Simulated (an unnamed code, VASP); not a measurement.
# Cross-check of AlGaAs2 between VASP and the unnamed code

Aim: how closely do two programs agree when they are given the same cell, functional and k mesh? The cell is taken from a series of runs on this material, whose earlier steps may have relaxed, scaled, displaced or heated it; both programs get it as it stands.

Main program and level: unnamed code; plane waves, with VASP 6.6.1 beside it; PBEsol.

## Step 1: The structure

The cell holds 12 atoms: 3 Ga, 6 As and 3 Al. Cell: a = 4.012 Å, b = 4.012 Å, c = 16.964 Å, α = 90.0°, β = 90.0°, γ = 90.0°. It derives from GaAs. The structure's axis is c.

## Step 2: unnamed code: G0W0 gap, PBEsol

The unnamed code runs on its default PAW (the set named soft_2) files.

Quasiparticle shifts depend on high empty states and on the cores, so they are the hardest test of two PAW sets.

Input file input.yaml:

```yaml
crystal:
  lattice:
    - [4.0118683384, 0.0, 0.0]
    - [0.0, 4.0119111164, 0.0]
    - [0.0, 0.0, 16.9637748046]
  atoms:
    - { symbol: Ga, position: [0.0, 0.0, 0.0419003233] }
    - { symbol: As, position: [0.5, 0.0, 0.1250116697] }
    - { symbol: Ga, position: [0.5, 0.5, 0.2080744508] }
    - { symbol: As, position: [0.0, 0.5, 0.2911371925] }
    - { symbol: Ga, position: [0.0, 0.0, 0.3742439539] }
    - { symbol: As, position: [0.5, 0.0, 0.4576296887] }
    - { symbol: Al, position: [0.5, 0.5, 0.5409360475] }
    - { symbol: As, position: [0.0, 0.5, 0.6244841779] }
    - { symbol: Al, position: [0.0, 0.0, 0.7080708943] }
    - { symbol: As, position: [0.5, 0.0, 0.7916585459] }
    - { symbol: Al, position: [0.5, 0.5, 0.8752045984] }
    - { symbol: As, position: [0.0, 0.5, 0.9585108917] }
kpoints:
  mp_grid: { grid: [4, 4, 2] }
hamiltonian:
  xc: pbesol
scf:
  occupations: { method: fixed }
gw:
  n_empty_bands: 814
  ecut_chi: 120.0
  qp_bands: [v4, c4]
  qp_kpoints: band_edges
  screening: { model: contour_deformation }
```

Run with:

```sh
> dft run input.yaml --threads 3 --pin off --max-ram 92160MiB --backend cuda --devices 1 --max-vram 13GiB --events-out ev --progress --plain --runs-dir out
```

Numbers of over 12 decimals in the logs are rounded to 6 here.

The log of the run:

```text
Warning: 4 symmetry operations that the atoms keep within the bar at which the run's group was sought (crystal.symmetry.tolerance 1.0e-5, or twice it) were not taken beside the 4 unitary ones that the detection took (of a slab, those that keep its plane). If the more symmetric cell is meant, write the vectors of crystal.lattice to more decimals, or, with the positions in fractional coordinates, give it by lengths and [...]
GPUs: using 1 of 1 available (devices: 1).
Engine: dft, x86_64-unknown-linux-gnu
Pseudopotentials: kind: paw
Pseudopotential: Ga, paw, valence charge 13, recommended cutoff 420 eV (normal), Ga.paw
Pseudopotential: As, paw, valence charge 15, recommended cutoff 420 eV (normal), As.paw
Pseudopotential: Al, paw, valence charge 3, recommended cutoff 420 eV (normal), Al.paw
Functional definition: PBEsol
  exchange = pbesol_x
  correlation = pbesol_c
device memory: the entry about to start is reckoned to put 4.6 GiB on a device that reports 55.6 GiB free (of which the cap on the GPU budget leaves the run 13.0 GiB)
GPU FFT provider: cuFFT
GPU libraries: cuBLAS 13.8.2, cuFFT 12.4.0, cuSOLVER 12.3.4
Crystal: 12 atoms, lattice volume = 273.036 Å³
Basis set: ecut = 420 eV, 5297 PW (Γ)
Bands: 83, of which v1, the nominal top of the filled ones, is band 69 counted from 1 (68 counted from 0)
Symmetry: 4 space group operations
Space group: Pmm2 (ITA 25), of the structure as read, at distance tolerance 6.5e-5 Å
k-points: 18 of 32
Non-local potential: Ga, projectors of the file, l = 0: 2, l = 1: 2, l = 2: 3, l = 3: 1
Non-local potential: As, projectors of the file, l = 0: 2, l = 1: 2, l = 2: 3, l = 3: 1
Non-local potential: Al, projectors of the file, l = 0: 2, l = 1: 2, l = 2: 1
PAW form: soft (Blöchl's): semilocal exchange-correlation on the pseudo side does not see the compensation charge
PAW frozen core: Ga, regenerated for the run's functional, and the local potential with it (the file was generated under x = pbe(κ = 0.804, μ = 0.219515), c = pbe(β = 0.066725))
PAW frozen core: As, regenerated for the run's functional, and the local potential with it (the file was generated under x = pbe(κ = 0.804, μ = 0.219515), c = pbe(β = 0.066725))
PAW frozen core: Al, regenerated for the run's functional, and the local potential with it (the file was generated under x = pbe(κ = 0.804, μ = 0.219515), c = pbe(β = 0.066725))
PAW one-centre angular grid: Ga, 590 points (default); XC on 64 Gauss nodes
PAW one-centre angular grid: As, 590 points (default); XC on 64 Gauss nodes
PAW one-centre angular grid: Al, 110 points (default); XC on 64 Gauss nodes
Initial density: superposition of atomic densities (neutral atoms: chi_scale 0, normalization atom), corrected by the library's trained network
Initial wavefunctions: pseudopotential atomic-orbital guess
GPU buffer pool allocated for 87480 grid points (all kernels)
GPU transforms: local potential and band sums: pruned to the plane-wave sphere, on 27×27×120
Functional: x = pbesol(κ = 0.804, μ = 0.123457), c = pbesol(β = 0.046)
SCF iter   1: F=—  HF=-41685.614080 eV  |F-HF|=—  |Δ(HF+E_count)|=         —  Δρ=2.55e-3  dr2=2.79e-2  ethr=1.77e-3  ⟨swp⟩=4.8  Hψ=4743  notcnv=0  defer=180
preconditioner: auto → Resta (q_TF=auto, 2.435 Å⁻¹)  ε∞=3.6  [insulator: Δε(μ)=1.053 eV  Ē_g=12.376 eV  n_scr=76 (ndim 8)  ℏωp=19.8 eV  f_vac=0.038  ε∞_Penn≈3.6]
SCF iter   2: F=—  HF=-41685.601814 eV  |F-HF|=—  |Δ(HF+E_count)|=   1.23e-2  Δρ=1.41e-3  dr2=8.19e-3  ethr=2.02e-5  ⟨swp⟩=3.0  Hψ=3006  notcnv=0  defer=216
SCF iter   3: F=—  HF=-41685.600839 eV  |F-HF|=—  |Δ(HF+E_count)|=   9.74e-4  Δρ=4.35e-4  dr2=8.94e-4  ethr=5.93e-6  ⟨swp⟩=2.0  Hψ=1617  notcnv=0  defer=216
SCF iter   4: F=—  HF=-41685.600950 eV  |F-HF|=—  |Δ(HF+E_count)|=   1.11e-4  Δρ=1.58e-4  dr2=9.30e-5  ethr=6.48e-7  ⟨swp⟩=2.0  Hψ=2632  notcnv=0  defer=214
SCF iter   5: F=—  HF=-41685.600939 eV  |F-HF|=—  |Δ(HF+E_count)|=   1.11e-5  Δρ=9.55e-5  dr2=1.95e-5  ethr=6.74e-8  ⟨swp⟩=2.0  Hψ=2596  notcnv=0  defer=141
[...]
gw.qp_kpoints: band_edges: 12 of 18 stored k-points solved, in 1 pass; an edge of the gap read off the rows below is read off those points alone
    valence top: of the k-points left out ik 8 came nearest to being solved in a further pass, in band 69 (counted from 1, as in the quasiparticle table): it holds the edge there only if its correction is more favourable than any solved in that band by at least 1.023 eV; those differ by 0.095 eV
    conduction bottom: of the k-points left out ik 15 came nearest to being solved in a further pass, in band 70 (counted from 1, as in the quasiparticle table): it holds the edge there only if its correction is more favourable than any solved in that band by at least 0.834 eV; those differ by 0.332 eV
    ik  band        ε_KS         Σx   Σc(E_QP)       V_xc       Z   E_QP_lin       E_QP  E_QP is
     0    66      6.2101   -15.8086     1.4677   -13.8182  0.7554     5.6814     5.6875  root
     0    67      7.1161   -15.9007     0.7804   -14.6654  0.7686     6.6579     6.6613  root
     0    68      7.1328   -16.4459     1.1445   -14.8104  0.7655     6.6373     6.6418  root
     0    69      7.1328   -16.4459     1.1445   -14.8104  0.7655     6.6373     6.6418  root
     0    70      8.1919   -10.9869    -3.5985   -14.9954  0.7795     8.6044     8.6018  root
     0    71      8.3770    -5.8025    -3.7786    -9.6803  0.7811     8.4763     8.4761  root
     0    72      8.7558    -7.0941    -3.8353   -11.0676  0.7793     8.8943     8.8940  root
     0    73      8.8482    -7.1022    -3.8191   -11.0408  0.7809     8.9679     8.9676  root
     1    66      6.6805   -15.8283     1.2965   -14.0055  0.7610     6.1482     6.1542  root
     1    67      6.6805   -15.8283     1.2965   -14.0055  0.7610     6.1482     6.1542  root
     1    68      6.9567   -16.3749     1.1786   -14.7151  0.7639     6.4711     6.4755  root
     1    69      6.9567   -16.3749     1.1786   -14.7151  0.7639     6.4711     6.4755  root
     1    70      8.3455    -6.1212    -3.7541    -9.9920  0.7805     8.4624     8.4621  root
     1    71      8.6723    -6.6746    -3.7889   -10.5589  0.7830     8.7678     8.7676  root
     1    72      8.9711   -11.0121    -3.5516   -14.8411  0.7725     9.2497     9.2485  root
     1    73      9.0787    -7.4659    -3.8877   -11.5259  0.7744     9.2515     9.2510  root
     2    66      6.3067   -15.9962     1.4601   -14.0120  0.7569     5.7762     5.7826  root
     2    67      6.4301   -15.7154     1.1161   -14.1147  0.7624     5.9409     5.9454  root
     2    68      6.4444   -15.7487     1.1014   -14.1681  0.7627     5.9609     5.9653  root
     2    69      6.9090   -16.4361     1.2459   -14.6915  0.7632     6.4055     6.4103  root
     2    70      8.9803    -9.1824    -3.8011   -13.2540  0.7758     9.2520     9.2508  root
     2    71      9.0412    -9.1763    -3.8015   -13.2490  0.7757     9.3136     9.3124  root
     2    72      9.1026    -7.0969    -3.9082   -11.1756  0.7773     9.2735     9.2730  root
     2    73      9.5690    -7.2717    -4.0354   -11.4859  0.7725     9.7484     9.7478  root
[...]
17    66      4.4746   -15.1051     1.9632   -12.6137  0.7339     3.9374     3.9466  root
    17    67      4.4746   -15.1051     1.9632   -12.6137  0.7339     3.9374     3.9466  root
    17    68      4.4947   -15.0031     1.9988   -12.4339  0.7338     3.9138     3.9242  root
    17    69      4.4947   -15.0031     1.9988   -12.4339  0.7338     3.9138     3.9242  root
    17    70      8.8029    -6.0264    -3.7495    -9.8678  0.7798     8.8949     8.8947  root
    17    71      8.8029    -6.0264    -3.7495    -9.8678  0.7798     8.8949     8.8947  root
    17    72      9.1294    -6.8170    -3.7755   -10.6692  0.7827     9.2062     9.2061  root
    17    73      9.1294    -6.8170    -3.7755   -10.6692  0.7827     9.2062     9.2061  root
```

Run time: 2.4 min. Hardware: 1 × NVIDIA H100 80GB HBM3 (shared by up to 6 runs) with 3 threads of AMD EPYC 7R13 (Zen 3), shared host; peak memory 4.4 GiB.

(Continued in part 2 of 2.)

[Lines on the potential files, build, host, timing and source positions are cut from VASP's logs without a mark.]

[Logs are printed without paths, hosts, clocks, repeated set-up lines and the standing remarks that a program may print on its own settings, such as how far it seeks lower states.]

[Hosts, paths, dates, database ids (printed as entryN), source tags and the programs' standing remarks are cut or masked in the printed files.]

[VASP runs that did not converge can be left out without a line of their own.]
